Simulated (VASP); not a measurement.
```xyz
1
Lattice="-2.1447 2.1693 2.1025 2.1447 -2.1693 2.1025 2.1447 2.1693 -2.1025" Properties=species:S:1:pos:R:3 pbc="T T T"
Na     0.0000     0.0000     0.0000
```

These are PBE GGA, VASP's PBE PAW potentials (set 64) (plane waves; VASP) values and carry that method's errors. Run with 400 eV cut-off, 9×9×9 Monkhorst-Pack mesh, first-order Methfessel-Paxton smearing of 0.10 eV, potentials Na_pv.

**Question.** Predict the energy per atom (σ→0).

**Answer.** 
```json
{
  "energy per atom (σ→0)": "-1.313 eV/atom"
}
```

Only differences to runs with the same potentials and settings are physical.

The compound is Na in the bcc structure. The cell was not relaxed at this level, and the lattice is strained from cubic to orthorhombic (Immm). The run is one of a series of settings (KPOINTS 9×9×9 Monkhorst-Pack mesh against the base run), some of them coarse on purpose.
